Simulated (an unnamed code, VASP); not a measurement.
# Cross-check of ZnGa25P18O84 (amorphous 59Ga2O3-41P2O5 (mol %)) between VASP and the unnamed code, part 2 of 2

One calculation is typed for both programs; each brings its own data sets. How far apart do they land? Of the first pair: The structure shown is the start of the unnamed-code relaxation below; VASP solves that cell, so the two are compared at the walk's first step.

VASP 6.6.1 and the unnamed code.

So far. Step 3 (VASP: single point, PBE, start cell, pair 1): The run ends at a pressure of 3.03 GPa, with forces up to 2.0 eV/Å.

## Step 6: VASP: single point, PBE, relaxed atoms in a fixed cell, pair 2

Level of this step: PBE, spin-polarised from a ferromagnetic start; plane waves and PAW (Ga_d, Zn, P, O) (VASP).

The same cell, functional, mesh and smearing now go to VASP, with its own data sets.

INCAR

```
SYSTEM = ZnGa25P18O84
PREC = Accurate
ENCUT = 520
EDIFF = 1E-06
NELM = 200
ISMEAR = -1
SIGMA = 0.025
LREAL = Auto
ALGO = Normal
GGA = PE
NBANDS = 560
ISPIN = 2
MAGMOM = 0 -0 -0 0 -0 0 0 0 -0 -0 0 0 0 0 -0 0 0 -0 -0 0 0 -0 0 0 0 0 0 -0 0 -0 -0 -0 0 -0 -0 -0.01 -0 0 -0 -0 -0 -0 -0 -0 -0 0 0 0 0 0 0 0 0 0 0 0 0 0 0.02 0 0 0 -0 0 0 0 0 -0 0 0 0 0.03 0 0 -0 0 0 0 0 0 0 0 -0 0 0 0 0 0 0 0.01 0 -0 -0 0 0.04 -0 0 0 -0 0 0.03 0 0 0 0 0 0 0 0 0.02 0 -0 0.39 -0 0 0 0 -0 0 0.17 0 0 0 0 -0 0 0 0
LORBIT = 11
LWAVE = .FALSE.
LCHARG = .FALSE.
ISIF = 2
LASPH = .TRUE.
GGA_COMPAT = .FALSE.
NCORE = 4
```

POSCAR

```
ZnGa25P18O84
1.0
   11.4584600000      0.0000000000      0.0000000000
    0.0000000000     11.4584600000      0.0000000000
    0.0000000000      0.0000000000     11.4584600000
Ga Zn P O
25 1 18 84
Direct
    0.9363500000      0.6462100000      0.5495500000
    0.7723700000      0.3871700000      0.1354900000
[... 1 atom line left out ...]
    0.3823700000      0.0937300000      0.6897600000
[... 3 atom lines left out ...]
    0.6413300000      0.6142500000      0.4227300000
[... 3 atom lines left out ...]
    0.4862900000      0.5222600000      0.9002900000
[... 1 atom line left out ...]
    0.2425000000      0.4026400000      0.8164500000
    0.5361000000      0.1180800000      0.3561800000
[... 2 atom lines left out ...]
    0.7510000000      0.4159900000      0.8644100000
    0.5981100000      0.2233500000      0.8730200000
    0.2689700000      0.2826400000      0.5038200000
[... 5 atom lines left out ...]
    0.4672900000      0.3949300000      0.6312100000
    0.6472300000      0.1878200000      0.6075500000
    0.1876000000      0.5284100000      0.5167000000
[... 1 atom line left out ...]
    0.1266100000      0.1844200000      0.6904800000
[... 2 atom lines left out ...]
    0.4884400000      0.4049500000      0.3492200000
    0.6823300000      0.5700800000      0.6560200000
[... 3 atom lines left out ...]
    0.2987400000      0.7381900000      0.6073700000
[... 6 atom lines left out ...]
    0.7736400000      0.2577700000      0.8562900000
    0.5966700000      0.4819900000      0.3388800000
[... 2 atom lines left out ...]
    0.2230600000      0.1004000000      0.7360300000
[... 5 atom lines left out ...]
    0.4310900000      0.2091800000      0.8791100000
    0.2902300000      0.6238800000      0.5251600000
    0.4162900000      0.9883900000      0.5672900000
[... 3 atom lines left out ...]
    0.3911100000      0.4600600000      0.7747000000
[... 2 atom lines left out ...]
    0.1387700000      0.1947200000      0.5555600000
[... 9 atom lines left out ...]
    0.2432300000      0.2853300000      0.3416700000
[... 1 atom line left out ...]
    0.5907300000      0.3916000000      0.8773900000
    0.6134600000      0.0996900000      0.5026300000
[... 5 atom lines left out ...]
    0.4162200000      0.4163600000      0.4587200000
[... 2 atom lines left out ...]
    0.6342700000      0.6490500000      0.7541900000
    0.4299500000      0.7513400000      0.6341600000
[... 2 atom lines left out ...]
    0.3843000000      0.2369500000      0.6081200000
[... 4 atom lines left out ...]
    0.6196200000      0.3115600000      0.5740900000
    0.4123800000      0.6958800000      0.8858800000
[... 1 atom line left out ...]
    0.2463600000      0.2964500000      0.9482700000
    0.7588600000      0.4757000000      0.7140700000
[... 3 atom lines left out ...]
    0.2315200000      0.4231600000      0.5866700000
[... 1 atom line left out ...]
    0.5751400000      0.1470300000      0.7187900000
[... 2 atom lines left out ...]
    0.1299400000      0.3061400000      0.7495400000
    0.1754400000      0.4975200000      0.3884400000
[... 2 atom lines left out ...]
    0.4047500000      0.4481900000      0.2448300000
[... 2 atom lines left out ...]
    0.1865000000      0.5393700000      0.8863900000
[... 1 atom line left out ...]
    0.5086400000      0.7052800000      0.3907400000
[... 1 atom line left out ...]
    0.5156800000      0.2784500000      0.3175900000
[... 3 atom lines left out ...]
    0.5774200000      0.5364300000      0.5778900000
[... 3 atom lines left out ...]
    0.7608200000      0.6227600000      0.5521600000
    0.7756200000      0.1598800000      0.6279100000
```

KPOINTS

```
Automatic mesh
0
Gamma
1 1 1
0 0 0
```

Potentials, in the order of the species: Ga_d, Zn, P and O (PBE family, release 64).

On the command line:

```sh
> mpirun -np 16 vasp_gam
```

The program printed:

```text
[... set-up lines as in an earlier step ...]
 entering main loop
       N       E                     dE             d eps       ncg     rms          rms(c)
DAV:   1     0.266706915437E+05    0.26671E+05   -0.34471E+05  2240   0.282E+03
DAV:   2     0.612716327155E+04   -0.20544E+05   -0.19455E+05  2240   0.881E+02
DAV:   3    -0.138542767544E+03   -0.62657E+04   -0.58874E+04  3080   0.369E+02
DAV:   4    -0.915953700070E+03   -0.77741E+03   -0.76380E+03  3128   0.140E+02
[...]
DAV:  22    -0.831343132412E+03    0.13638E-05   -0.94314E-05  3000   0.234E-02    0.316E-02
DAV:  23    -0.831343140501E+03   -0.80882E-05   -0.17813E-05  2648   0.163E-02    0.317E-02
DAV:  24    -0.831343140121E+03    0.38002E-06   -0.84899E-06  2488   0.142E-02
   1 F= -.83134314E+03 E0= -.83133907E+03  d E =-.814950E-02  mag=    -0.9929
```

Parts of OUTCAR (step 6):

```text
 magnetization (x)
# of ion       s       p       d       tot
------------------------------------------
    1        0.000   0.000  -0.000   0.000
    2        0.000   0.000  -0.000   0.001
    3        0.000   0.000  -0.000   0.000
    4        0.000   0.000  -0.000   0.000
    5        0.000   0.000  -0.000   0.000
    6        0.000   0.000  -0.000   0.000
[...]
126       -0.000  -0.001   0.000  -0.001
  127        0.000  -0.000   0.000  -0.000
  128        0.000  -0.000   0.000  -0.000
--------------------------------------------------
tot         -0.005  -0.821  -0.008  -0.833
```

The run ends at a pressure of 3.01 GPa, with forces up to 0.14 eV/Å.

## Step 7: Differences

What differs besides the data sets and the points named for the pairs above, as far as they apply: site moments are counted in spheres of each program's own size. Total energies have different zeros and are not compared.

Both answers:

```csv
quantity,unnamed code,VASP,difference
total moment (μB),-0.99,-0.99,0.00
moment on O113 (μB),-0.39,-0.45,+0.06
moment on O120 (μB),-0.17,-0.19,+0.02
```

Forces on 7 of the 128 atoms, those with the largest forces and the largest differences (eV/Å; atoms numbered as in POSCAR):

```csv
atom,"unnamed code x, y, z","VASP x, y, z"
O58,"0.004, 0.003, 0.011","0.058, 0.101, -0.054"
O66,"-0.003, -0.012, -0.004","0.093, -0.051, -0.074"
O71,"0.011, 0.003, 0.012","0.102, 0.069, -0.002"
O73,"0.011, -0.005, 0.005","0.014, 0.057, 0.120"
O78,"0.003, 0.007, -0.011","0.062, 0.065, -0.087"
O81,"0.005, 0.009, -0.004","-0.046, 0.056, 0.107"
O109,"-0.006, 0.011, 0.007","0.005, 0.046, 0.127"
```

The forces differ by 44 meV/Å r.m.s., where the r.m.s. force is 0.006 eV/Å in the unnamed code and 0.044 eV/Å in VASP: the atoms lie near their places of rest in the unnamed code, so a percentage would say little (all taken over all components). VASP's last cycles still show a density residual of 3e-03, so its state may not be settled. Without spin-orbit coupling the overall direction of the spins is arbitrary; the signs of the unnamed code's moments are turned here to match VASP's.

## Step 8: Outcome

| Property | Result |
| --- | --- |
| r.m.s. force difference (single point, PBE, start cell, pair 1) | 18 % of the r.m.s. force |
| r.m.s. force difference (single point, PBE, relaxed atoms in a fixed cell, pair 2) | 44 meV/Å |

What this shows: The r.m.s. force difference is 18 % of the r.m.s. force (single point, PBE, start cell, pair 1), beyond the 3 % picked in this series as the mark of a large difference. What causes the difference of the single point, PBE, start cell, pair 1 pair stays open here. What causes the difference of the single point, PBE, relaxed atoms in a fixed cell, pair 2 pair stays open here. How closely two codes agree says nothing of how well the functional describes the real material.

[Lines on the potential files, build, host, timing and source positions are cut from VASP's logs without a mark.]

[Logs are printed without paths, hosts, clocks, repeated set-up lines and the standing remarks that a program may print on its own settings, such as how far it seeks lower states.]

[Hosts, paths, dates, database ids (printed as entryN), source tags and the programs' standing remarks are cut or masked in the printed files.]

[VASP runs that did not converge can be left out without a line of their own.]
